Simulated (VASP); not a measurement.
# PtC2O2 in VASP: single point with PBE

Aim: the single point of PtC2O2 with PBE.

All numbers are computed with VASP 6.6.1; they aren't measurements. Logs are shortened: lines on timing, memory, paths and dates and some standing lists are left out, and cuts for length are marked.

## (1) The cell of the first run

The cell holds a molecule in a box, 5 atoms: a = 9.000 Å, b = 9.000 Å, c = 15.100 Å, α = 90.00°, β = 90.00°, γ = 90.00°.

## (2) Single point, PBE

File INCAR:

```
SYSTEM = PtC2O2
  ALGO = Normal
  EDIFF = 1E-6
  ENCUT = 520
  GGA = PE
  GGA_COMPAT = .False.
  ISIF = 2
  ISMEAR = 0
  LASPH = .True.
  LCHARG = .False.
  LREAL = .False.
  LWAVE = .False.
  NBANDS = 27
  NELM = 120
  NELMDL = -8
  PREC = Accurate
  SIGMA = 0.01
```

File KPOINTS:

```
k-points
0
Gamma
  1 1 1
  0 0 0
```

File POSCAR:

```
PtC2O2
1.0
    9.0000000000      0.0000000000      0.0000000000
    0.0000000000      9.0000000000      0.0000000000
    0.0000000000      0.0000000000     15.1000000000
Pt C O
1 2 2
Direct
    0.5000000000      0.5000000000      0.4999264900
    0.5000000000      0.5000000000      0.6266304600
    0.5000000000      0.5000000000      0.3732218500
    0.5000000000      0.5000000000      0.7018390700
    0.5000000000      0.5000000000      0.2980132500
```

Potentials or basis: VASP PAW PBE potentials, release 64 (Pt_sv_GW, C, O).

Launch:

```sh
$ cat potpaw_PBE.64/Pt_sv_GW/POTCAR potpaw_PBE.64/C/POTCAR potpaw_PBE.64/O/POTCAR > POTCAR
$ mpirun -np 1 vasp_gam > vasp.out
```

OUTCAR:

```text
SYSTEM = PtC2O2
   EDIFF = 1E-6
   ENCUT = 520
   GGA = PE
   ISIF = 2
   ISMEAR = 0
   LASPH = .True.
   LREAL = .False.
   NELM = 120
   NELMDL = -8
   PREC = Accurate

 ion  position               nearest neighbor table
   1  0.500  0.500  0.500-   2 1.91   3 1.91
   2  0.500  0.500  0.627-   4 1.14   1 1.91
   3  0.500  0.500  0.373-   5 1.14   1 1.91
   4  0.500  0.500  0.702-   2 1.14
   5  0.500  0.500  0.298-   3 1.14

  LATTYP: Found a simple tetragonal cell.
 ALAT       =     9.0000000000
 C/A-ratio  =     1.6777777778

  Lattice vectors:

 A1 = (   9.0000000000,   0.0000000000,   0.0000000000)
 A2 = (   0.0000000000,   9.0000000000,   0.0000000000)
 A3 = (   0.0000000000,   0.0000000000,  15.1000000000)

Analysis of symmetry for initial positions (statically):
=====================================================================
 Subroutine PRICEL returns:
 Original cell was already a primitive cell.

 Routine SETGRP: Setting up the symmetry group for a
 simple tetragonal supercell.

 Subroutine GETGRP returns: Found 16 space group operations
 (whereof  8 operations were pure point group operations)
 out of a pool of 16 trial point group operations.

The static configuration has the point symmetry C_4v.
 The point group associated with its full space group is D_4h.

Analysis of symmetry for dynamics (positions and initial velocities):
=====================================================================
 Subroutine PRICEL returns:
 Original cell was already a primitive cell.

 Routine SETGRP: Setting up the symmetry group for a
 simple tetragonal supercell.

 Subroutine GETGRP returns: Found 16 space group operations
 (whereof  8 operations were pure point group operations)
 out of a pool of 16 trial point group operations.

The dynamic configuration has the point symmetry C_4v.
 The point group associated with its full space group is D_4h.

 Subroutine INISYM returns: Found 16 space group operations
 (whereof  8 operations are pure point group operations),
 and found     1 'primitive' translations

[... 68 lines left out ...]
   ISTART =      0    job   : 0-new  1-cont  2-samecut
   ICHARG =      2    charge: 1-file 2-atom 10-const
   ISPIN  =      1    spin polarized calculation?
   LNONCOLLINEAR =      F non collinear calculations
   LSORBIT =      F    spin-orbit coupling
   LASPH  =      T    aspherical Exc in radial PAW
   ENCUT  =  520.0 eV  38.22 Ry    6.18 a.u.  16.73 16.73 28.08*2*pi/ulx,y,z
   NELM   =    120;   NELMIN=  2; NELMDL= -8     # of ELM steps
   EDIFF  = 0.1E-05   stopping-criterion for ELM
   LREAL  =      F    real-space projection
   EDIFFG = 0.1E-04   stopping-criterion for IOM
   NSW    =      0    number of steps for IOM
   IBRION =     -1    ionic relax: 0-MD 1-quasi-New 2-CG
   NFREE  =      0    steps in history (QN), initial steepest desc. (CG)
   ISIF   =      2    stress and relaxation
   ISYM   =      2    0-nonsym 1-usesym 2-fastsym
   POTIM  = 0.5000    time-step for ionic-motion
   TEBEG  =    0.0;   TEEND  =   0.0 temperature during run
   PSTRESS=    0.0 pullay stress
   NELECT =      38.0000    total number of electrons
   NUPDOWN=      -1.0000    fix difference up-down
   EMIN   =  10.00;   EMAX   =-10.00  energy-range for DOS
   EFERMI =   0.00;   METHOD = LEGACY
   ISMEAR =     0;   SIGMA  =   0.01  broadening in eV -4-tet -1-fermi 0-gaus
   EFERMI_NEDOS =   21; number of points for ismear=-14 and -15
   IALGO  =     38    algorithm
   IMIX   =      4    mixing-type and parameters
     AMIX     =   0.40;   BMIX     =  1.00
     AMIX_MAG =   1.60;   BMIX_MAG =  1.00
  volume/ion in A,a.u.               =     244.62      1650.78
  Fermi-wavevector in a.u.,A,eV,Ry     =   0.514654  0.972555  3.603758  0.264869
  Thomas-Fermi vector in A             =   1.529719
   LORBIT       =      0    0 simple, 1 ext, 2 COOP (PROOUT), +10 PAW based schemes
   GGA     = PE    functional components
   LHFCALC =     F    Hartree Fock is set to
   AEXX    =    0.0000 exact exchange contribution
   IVDW    =     0    specifies the selected vdW correction
   LEPSILON=     F    determine dielectric tensor
   LRPA    =     F    only Hartree local field effects (RPA)
 non-spin polarized calculation
 Gauss-broadening in eV      SIGMA  =   0.01
  energy-cutoff  :      520.00
  volume of cell :     1223.10
 maximum number of plane-waves:     16483
 NGX is ok and might be reduce to    70
   NGX = 33   NGY = 33   NGZ = 57

 number of electron      38.0000006 magnetization

 Free energy of the ion-electron system (eV)
  ---------------------------------------------------
  ext. energy  EPLUGINS =         0.00000000
  ---------------------------------------------------
  free energy    TOTEN  =       -36.14331925 eV

  energy without entropy =      -36.14331925  energy(sigma->0) =      -36.14331925

 E-fermi :  -5.3985     XC(G=0):  -1.2172

 val. band max:       -5.5911485356   @ k =   0.0000   0.0000   0.0000
 cond. band min:      -3.0968621034   @ k =   0.0000   0.0000   0.0000
 fundamental gap:      2.4942864322
 Fermi energy:        -5.3985211206

 k-point     1 :       0.0000    0.0000    0.0000
  band No.  band energies     occupation
      1    -101.9674      2.00000
      2     -56.9442      2.00000
      3     -55.8025      2.00000
      4     -55.8025      2.00000
      5     -29.2070      2.00000
      6     -29.2042      2.00000
[... 19 lines left out ...]
     26       0.6505      0.00000
     27       0.9662      0.00000

------------------------ aborting loop because EDIFF is reached ----------------------------------------

  FORCE on cell =-STRESS in cart. coord.  units (eV):
  Direction    XX          YY          ZZ          XY          YZ          ZX
  --------------------------------------------------------------------------------------
  -------------------------------------------------------------------------------------
  Total       -0.3768232     -0.3768232      2.7362327      0.0000000      0.0000000      0.0000000
  in kB       -0.4936126     -0.4936126      3.5842776      0.0000000      0.0000000      0.0000000
  external PRESSURE =       0.8656841 kB  Pullay stress =       0.0000000 kB

 VOLUME and BASIS-vectors are now :
 -----------------------------------------------------------------------------
  energy-cutoff  :      520.00
  volume of cell :     1223.10
      direct lattice vectors                 reciprocal lattice vectors
     9.000000000  0.000000000  0.000000000     0.111111111  0.000000000  0.000000000
     0.000000000  9.000000000  0.000000000     0.000000000  0.111111111  0.000000000
     0.000000000  0.000000000 15.100000000     0.000000000  0.000000000  0.066225166

 POSITION                                       TOTAL-FORCE (eV/Angst)
 -----------------------------------------------------------------------------------
      4.50000      4.50000      7.54889         0.000000      0.000000      0.000000
      4.50000      4.50000      9.46212        -0.000000     -0.000000     -2.403932
      4.50000      4.50000      5.63565        -0.000000     -0.000000      2.403932
      4.50000      4.50000     10.59777        -0.000000      0.000000      2.027177
      4.50000      4.50000      4.50000        -0.000000     -0.000000     -2.027177
 -----------------------------------------------------------------------------------
    total drift:                                0.000000      0.000000      0.008367

  FREE ENERGIE OF THE ION-ELECTRON SYSTEM (eV)
  ---------------------------------------------------
  free  energy   TOTEN  =       -36.1433192470 eV

  energy  without entropy=      -36.1433192470  energy(sigma->0) =      -36.14331925
```

OSZICAR:

```text
N       E                     dE             d eps       ncg     rms          rms(c)
[... 22 lines left out ...]
DAV:  23    -0.361431672944E+02   -0.10926E-03   -0.16423E-05    54   0.260E-02    0.207E-02
DAV:  24    -0.361432232719E+02   -0.55978E-04   -0.31347E-06    46   0.821E-03    0.168E-02
DAV:  25    -0.361432664700E+02   -0.43198E-04   -0.17222E-06    41   0.355E-03    0.965E-03
DAV:  26    -0.361432939110E+02   -0.27441E-04   -0.11790E-06    41   0.318E-03    0.778E-03
DAV:  27    -0.361433102160E+02   -0.16305E-04   -0.89415E-07    44   0.309E-03    0.311E-03
DAV:  28    -0.361433156444E+02   -0.54283E-05   -0.29170E-07    41   0.184E-03    0.523E-03
DAV:  29    -0.361433186008E+02   -0.29565E-05   -0.14069E-07    41   0.109E-03    0.350E-03
DAV:  30    -0.361433192470E+02   -0.64617E-06   -0.32030E-08    44   0.668E-04
   1 F= -.36143319E+02 E0= -.36143319E+02  d E =-.446516-163
```

stdout:

```text
POSCAR found type information on POSCAR PtC O
 POSCAR found :  3 types and       5 ions
 scaLAPACK will be used
 LDA part: xc-table for (Slater+PW92), standard interpolation
 POSCAR, INCAR and KPOINTS ok, starting setup
 FFT: planning ... GRIDC
 FFT: planning ... GRID_SOFT
 FFT: planning ... GRID
 WAVECAR not read
 entering main loop
```

Run time: 2.4 min. Hardware: 1 thread of Intel Xeon Platinum 8259CL at 2.50GHz (Skylake/Cascade Lake), shared host; peak memory 0.98 GiB.

Results:

```
Free energy                     : -36.1433 eV
Largest force                   : 2.404 eV/Å
Gap between the frontier levels : 2.49 eV
```

Forces in eV/Å, atoms in the order of the input:
```
Pt   0.000  0.000  0.000
C    0.000  0.000 -2.404
C    0.000  0.000  2.404
O    0.000  0.000  2.027
O    0.000  0.000 -2.027
```

Caveat: spin-orbit coupling is left out, which moves the levels of the heavy elements.
